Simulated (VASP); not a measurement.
Computed with SCAN meta-GGA, VASP's PBE PAW potentials (set 64) (plane waves; VASP).

The input files of a VASP run:

### KPOINTS
```
kpoints
0
Gamma
6 6 4
0 0 0
```

INCAR:
```
SYSTEM = SnS2
PREC = Accurate
ENCUT = 520
EDIFF = 1E-6
NELM = 100
ALGO = Normal
LREAL = .FALSE.
LASPH = .TRUE.
ISMEAR = 0
SIGMA = 0.05
METAGGA = SCAN
LMIXTAU = .TRUE.
LMAXMIX = 4
LWAVE = .FALSE.
LCHARG = .FALSE.
IBRION = 2
ISIF = 3
NSW = 60
EDIFFG = -0.02
```

### POSCAR
```
SnS2
1.0
  1.8299694543  -3.1696003497   0.0000000000
  1.8299694543   3.1696003497   0.0000000000
  0.0000000000   0.0000000000   5.9088544401
Sn S
1 2
direct
  0.0000000000   0.0000000000   0.0000000000
  0.3333330000   0.6666670000   0.2487271819
  0.6666670000   0.3333330000   0.7512728181
```

POTCAR, in this order: Sn_d S (PBE.64 set). Program: vasp_std.

The run wrote:

File OSZICAR:
```
...
DAV:   3    -0.564250935307E+02    0.48468E-04   -0.42249E-04  1038   0.254E-01    0.552E-02
DAV:   4    -0.564250787857E+02    0.14745E-04   -0.19126E-04   969   0.154E-01    0.289E-02
DAV:   5    -0.564250683810E+02    0.10405E-04   -0.57183E-05   858   0.892E-02    0.119E-02
DAV:   6    -0.564250774859E+02   -0.91048E-05   -0.29825E-05   842   0.621E-02    0.152E-02
DAV:   7    -0.564250808300E+02   -0.33441E-05   -0.43067E-06   836   0.217E-02    0.617E-03
DAV:   8    -0.564250811543E+02   -0.32433E-06   -0.13072E-06   765   0.126E-02
   4 F= -.56425081E+02 E0= -.56425081E+02  d E =-.152103E-02
       N       E                     dE             d eps       ncg     rms          rms(c)
DAV:   1    -0.564255438413E+02   -0.46301E-03   -0.66179E-02   816   0.153E+00    0.134E-01
DAV:   2    -0.564257603328E+02   -0.21649E-03   -0.36291E-03   921   0.609E-01    0.563E-02
DAV:   3    -0.564257370635E+02    0.23269E-04   -0.20262E-04  1039   0.177E-01    0.379E-02
DAV:   4    -0.564257330136E+02    0.40499E-05   -0.91090E-05   961   0.106E-01    0.201E-02
DAV:   5    -0.564257263133E+02    0.67003E-05   -0.27471E-05   857   0.619E-02    0.832E-03
DAV:   6    -0.564257330130E+02   -0.66997E-05   -0.13845E-05   836   0.429E-02    0.105E-02
DAV:   7    -0.564257337436E+02   -0.73063E-06   -0.20795E-06   713   0.155E-02
   5 F= -.56425734E+02 E0= -.56425734E+02  d E =-.217362E-02
       N       E                     dE             d eps       ncg     rms          rms(c)
DAV:   1    -0.564253103212E+02    0.42269E-03   -0.26492E-01   816   0.306E+00    0.274E-01
DAV:   2    -0.564261883132E+02   -0.87799E-03   -0.14613E-02   921   0.121E+00    0.113E-01
DAV:   3    -0.564261027328E+02    0.85580E-04   -0.79046E-04  1041   0.345E-01    0.759E-02
DAV:   4    -0.564260664464E+02    0.36286E-04   -0.37149E-04   977   0.211E-01    0.366E-02
DAV:   5    -0.564260458766E+02    0.20570E-04   -0.11437E-04   858   0.125E-01    0.144E-02
DAV:   6    -0.564260589607E+02   -0.13084E-04   -0.62105E-05   836   0.876E-02    0.207E-02
DAV:   7    -0.564260658583E+02   -0.68976E-05   -0.70691E-06   850   0.271E-02    0.913E-03
DAV:   8    -0.564260664556E+02   -0.59728E-06   -0.29358E-06   928   0.184E-02
   6 F= -.56426066E+02 E0= -.56426066E+02  d E =-.250633E-02
       N       E                     dE             d eps       ncg     rms          rms(c)
DAV:   1    -0.564284604734E+02   -0.23946E-02   -0.10639E-01   910   0.336E+00    0.267E-01
DAV:   2    -0.564274187626E+02    0.10417E-02   -0.67049E-03  1024   0.105E+00    0.141E-01
DAV:   3    -0.564269806757E+02    0.43809E-03   -0.94733E-04  1027   0.462E-01    0.767E-02
DAV:   4    -0.564269211965E+02    0.59479E-04   -0.31410E-04  1064   0.222E-01    0.334E-02
DAV:   5    -0.564269276452E+02   -0.64487E-05   -0.10233E-04   825   0.122E-01    0.185E-02
DAV:   6    -0.564269355857E+02   -0.79406E-05   -0.30688E-05   819   0.693E-02    0.994E-03
DAV:   7    -0.564269283763E+02    0.72094E-05   -0.15909E-05   824   0.451E-02    0.452E-03
DAV:   8    -0.564269325480E+02   -0.41717E-05   -0.24886E-06   759   0.204E-02    0.149E-03
DAV:   9    -0.564269291313E+02    0.34167E-05   -0.75290E-07   642   0.110E-02    0.472E-04
DAV:  10    -0.564269307432E+02   -0.16120E-05   -0.25581E-07   455   0.668E-03    0.172E-04
DAV:  11    -0.564269300193E+02    0.72394E-06   -0.67010E-08   411   0.313E-03
   7 F= -.56426930E+02 E0= -.56426930E+02  d E =-.863564E-03
       N       E                     dE             d eps       ncg     rms          rms(c)
DAV:   1    -0.564417885078E+02   -0.14858E-01   -0.95163E-01   894   0.101E+01    0.804E-01
DAV:   2    -0.564332606646E+02    0.85278E-02   -0.60823E-02  1024   0.309E+00    0.425E-01
DAV:   3    -0.564293888947E+02    0.38718E-02   -0.78741E-03  1018   0.131E+00    0.235E-01
DAV:   4    -0.564288008870E+02    0.58801E-03   -0.29124E-03  1083   0.680E-01    0.944E-02
DAV:   5    -0.564288265047E+02   -0.25618E-04   -0.91302E-04   841   0.370E-01    0.515E-02
DAV:   6    -0.564288588431E+02   -0.32338E-04   -0.29925E-04   821   0.218E-01    0.258E-02
DAV:   7    -0.564288305947E+02    0.28248E-04   -0.12175E-04   824   0.126E-01    0.113E-02
DAV:   8    -0.564288413161E+02   -0.10721E-04   -0.17602E-05   847   0.532E-02    0.375E-03
DAV:   9    -0.564288319174E+02    0.93986E-05   -0.73732E-06   826   0.351E-02    0.181E-03
DAV:  10    -0.564288348161E+02   -0.28986E-05   -0.17918E-06   782   0.182E-02    0.522E-04
DAV:  11    -0.564288342020E+02    0.61405E-06   -0.28958E-07   550   0.616E-03
   8 F= -.56428834E+02 E0= -.56428834E+02  d E =-.276775E-02
       N       E                     dE             d eps       ncg     rms          rms(c)
DAV:   1    -0.564783812477E+02   -0.49546E-01   -0.37635E+00   894   0.202E+01    0.163E+00
DAV:   2    -0.564481774885E+02    0.30204E-01   -0.24105E-01  1024   0.600E+00    0.847E-01
DAV:   3    -0.564332993124E+02    0.14878E-01   -0.28049E-02  1000   0.240E+00    0.485E-01
DAV:   4    -0.564303929790E+02    0.29063E-02   -0.12154E-02  1084   0.141E+00    0.169E-01
DAV:   5    -0.564304705687E+02   -0.77590E-04   -0.38583E-03   822   0.760E-01    0.886E-02
DAV:   6    -0.564305946360E+02   -0.12407E-03   -0.13273E-03   822   0.453E-01    0.473E-02
DAV:   7    -0.564305420065E+02    0.52629E-04   -0.36739E-04   827   0.221E-01    0.174E-02
DAV:   8    -0.564305649377E+02   -0.22931E-04   -0.47781E-05   882   0.893E-02    0.720E-03
DAV:   9    -0.564305440271E+02    0.20911E-04   -0.28814E-05   827   0.700E-02    0.503E-03
DAV:  10    -0.564305499423E+02   -0.59153E-05   -0.83174E-06   839   0.384E-02    0.127E-03
DAV:  11    -0.564305491017E+02    0.84057E-06   -0.66227E-07   712   0.961E-03
   9 F= -.56430549E+02 E0= -.56430549E+02  d E =-.448265E-02
       N       E                     dE             d eps       ncg     rms          rms(c)
DAV:   1    -0.564319602204E+02   -0.14103E-02   -0.10028E-01   886   0.322E+00    0.257E-01
DAV:   2    -0.564310331234E+02    0.92710E-03   -0.63866E-03   991   0.101E+00    0.134E-01
DAV:   3    -0.564306221775E+02    0.41095E-03   -0.87575E-04  1007   0.444E-01    0.742E-02
DAV:   4    -0.564305611258E+02    0.61052E-04   -0.31006E-04  1054   0.218E-01    0.326E-02
DAV:   5    -0.564305651652E+02   -0.40395E-05   -0.93734E-05   822   0.116E-01    0.183E-02
DAV:   6    -0.564305713793E+02   -0.62141E-05   -0.30046E-05   824   0.675E-02    0.941E-03
DAV:   7    -0.564305650747E+02    0.63046E-05   -0.16523E-05   823   0.445E-02    0.390E-03
DAV:   8    -0.564305679054E+02   -0.28307E-05   -0.19913E-06   710   0.174E-02    0.136E-03
DAV:   9    -0.564305652298E+02    0.26756E-05   -0.73098E-07   640   0.102E-02    0.536E-04
DAV:  10    -0.564305664084E+02   -0.11785E-05   -0.20602E-07   442   0.576E-03    0.123E-04
DAV:  11    -0.564305659164E+02    0.49194E-06   -0.49433E-08   412   0.256E-03
  10 F= -.56430566E+02 E0= -.56430566E+02  d E =-.449946E-02
       N       E                     dE             d eps       ncg     rms          rms(c)
DAV:   1    -0.564308224034E+02   -0.25600E-03   -0.45077E-02   885   0.203E+00    0.157E-01
DAV:   2    -0.564307459596E+02    0.76444E-04   -0.28792E-03  1030   0.562E-01    0.922E-02
DAV:   3    -0.564307322624E+02    0.13697E-04   -0.20403E-04   962   0.180E-01    0.548E-02
DAV:   4    -0.564306715613E+02    0.60701E-04   -0.91435E-05   909   0.141E-01    0.166E-02
DAV:   5    -0.564307084504E+02   -0.36889E-04   -0.30262E-05   824   0.723E-02    0.475E-03
DAV:   6    -0.564306897243E+02    0.18726E-04   -0.95178E-06   824   0.397E-02    0.655E-03
DAV:   7    -0.564306931857E+02   -0.34613E-05   -0.97969E-07   675   0.107E-02    0.416E-03
DAV:   8    -0.564307014076E+02   -0.82220E-05   -0.19106E-06   742   0.179E-02    0.203E-03
DAV:   9    -0.564306984156E+02    0.29920E-05   -0.29426E-07   418   0.647E-03    0.775E-04
DAV:  10    -0.564306980337E+02    0.38195E-06   -0.10622E-07   414   0.466E-03
  11 F= -.56430698E+02 E0= -.56430698E+02  d E =-.132117E-03
```

File OUTCAR:
```
------------------------ aborting loop because EDIFF is reached ----------------------------------------
  FORCE on cell =-STRESS in cart. coord.  units (eV):
  Direction    XX          YY          ZZ          XY          YZ          ZX
  --------------------------------------------------------------------------------------
  Total       -0.0443921     -0.0443921     -0.0037403      0.0000000      0.0000000      0.0000000
  in kB       -0.9903546     -0.9903548     -0.0834426      0.0000000      0.0000000      0.0000000
  external PRESSURE =      -0.6880506 kB  Pullay stress =       0.0000000 kB
  volume of cell :       71.82
      direct lattice vectors                 reciprocal lattice vectors
     1.835626876 -3.179399294  0.000000000     0.272386511 -0.157262411  0.000000000
     1.835626876  3.179399294 -0.000000000     0.272386511  0.157262411 -0.000000000
     0.000000000  0.000000000  6.152702657    -0.000000000  0.000000000  0.162530201
 POSITION                                       TOTAL-FORCE (eV/Angst)
 -----------------------------------------------------------------------------------
      0.00000     -0.00000      0.00000        -0.000000     -0.000000     -0.000000
      1.83563      1.05980      1.45767         0.000000     -0.000000      0.002355
      1.83563     -1.05980      4.69504         0.000000      0.000000     -0.002355
 -----------------------------------------------------------------------------------
    total drift:                               -0.000000      0.000000      0.000000
  FREE ENERGIE OF THE ION-ELECTRON SYSTEM (eV)
  ---------------------------------------------------
  free  energy   TOTEN  =       -56.4306980337 eV

  energy  without entropy=      -56.4306980337  energy(sigma->0) =      -56.43069803

 reached required accuracy - stopping structural energy minimisation
```
(Selected blocks of OUTCAR.)

### CONTCAR
```
SnS2
   1.00000000000000
     1.8356268761146255   -3.1793992941409428    0.0000000000000000
     1.8356268761146255    3.1793992941409428   -0.0000000000000000
     0.0000000000000000    0.0000000000000000    6.1527026568619512
  Sn              S
     1     2
Direct
     0.0000000000000000    0.0000000000000000    0.0000000000000000
     0.3333330000000032    0.6666669999999968    0.2369148916946681
     0.6666669999999968    0.3333330000000032    0.7630851083053316
```

Energy and stress use the plane-wave basis of the starting cell.

The compound is SnS2 in the 1T layered structure. This run relaxes it. Symmetry was kept, so distortions that lower it aren't found. The start is the result of an earlier pass.
